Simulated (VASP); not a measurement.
The system is InBS2.

```
In B S
1.0
     3.36658    0.00000    0.00000
    -1.68329    2.91554    0.00000
     0.00000    0.00000   13.26921
In B S
2 2 4
Direct
  0.66667 0.33333 0.25000
  0.33333 0.66667 0.75000
  0.00000 0.00000 0.00000
  0.00000 0.00000 0.50000
  0.33333 0.66667 0.14180
  0.66667 0.33333 0.64180
  0.33333 0.66667 0.35820
  0.66667 0.33333 0.85820
```

The cell was built by a generator and needn't be a form met in nature.

The cell isn't the ideal one: species swapped into the NaNbO2 type (P6_3/mmc, No. 194).

| Item | Value |
| --- | --- |
| Program | VASP 6.6.1 |
| Task | relaxation of cell and atoms |
| Functional | PBE |
| Potentials or basis | VASP PAW PBE potentials, release 64 (In_d, B, S) |
| Cutoff | 600 eV |
| k mesh | 6 × 6 × 2 |
| Occupations | gaussian, width 0.1 eV |
| Spin | no spin polarisation |

At the start: pressure 25.2 GPa; volume 16.28 Å³/atom.

Problem. How do energy, volume and symmetry change on relaxing?

Solution. Over 18 steps the energy falls by 895.2 meV/atom and the volume is 16.76 Å³/atom (+2.9 %); space group P6_3/mmc (No. 194, to 0.05 Å).

The path:
| step | energy change (eV) | largest force (eV/Å) | pressure (GPa) | volume (Å³) |
| --- | --- | --- | --- | --- |
| 1 | 0.0000 | 4.6632 | 25.18 | 130.24 |
| 2 | -2.0854 | 0.3488 | -9.59 | 184.59 |
| 3 | -3.0038 | 0.7124 | -2.85 | 160.09 |
| 4 | -3.0045 | 0.7574 | -2.56 | 159.46 |
| 5 | -3.4673 | 1.0487 | -2.48 | 155.30 |
| 6 | -3.9495 | 1.5386 | -1.42 | 146.76 |
| 7 | -3.9664 | 1.6977 | -0.64 | 143.11 |
| 8 | -4.2232 | 1.4559 | -0.99 | 140.47 |
| 9 | -4.5056 | 0.3952 | 0.54 | 132.65 |
| 10 | -4.8754 | 0.2388 | -0.37 | 132.45 |
| 11 | -5.7786 | 0.1593 | -1.63 | 131.11 |
| 12 | -6.9007 | 0.2229 | 3.76 | 125.35 |
| 13 | -6.7533 | 0.8995 | 9.43 | 121.81 |
| 14 | -7.1473 | 0.0042 | 1.54 | 131.19 |
| 15 | -7.1550 | 0.1360 | 0.65 | 132.51 |
| 16 | -7.1554 | 0.1751 | 0.39 | 132.91 |
| 17 | -7.1601 | 0.0896 | 0.22 | 133.47 |
| 18 | -7.1617 | 0.0002 | 0.05 | 134.07 |

Final structure:
```yaml
crystal:
  lattice:
    - [3.12940, 0.00000, 0.00000]
    - [-1.56470, 2.71014, 0.00000]
    - [0.00000, 0.00000, 15.80775]
  atoms:
    - { symbol: In, position: [0.66667, 0.33333, 0.25000] }
    - { symbol: In, position: [0.33333, 0.66667, 0.75000] }
    - { symbol: B, position: [0.00000, 0.00000, 0.00000] }
    - { symbol: B, position: [0.00000, 0.00000, 0.50000] }
    - { symbol: S, position: [0.33333, 0.66667, 0.07495] }
    - { symbol: S, position: [0.66667, 0.33333, 0.57495] }
    - { symbol: S, position: [0.33333, 0.66667, 0.42505] }
    - { symbol: S, position: [0.66667, 0.33333, 0.92505] }
```

Time and hardware: the PBE cell relaxation behind this (8 atoms in its input) needed 18 min of wall time on one MPI rank of Intel Xeon Platinum 8488C (Sapphire Rapids). Launch command: `mpirun -np 1 vasp_std > vasp.out`. The host was shared with other jobs.
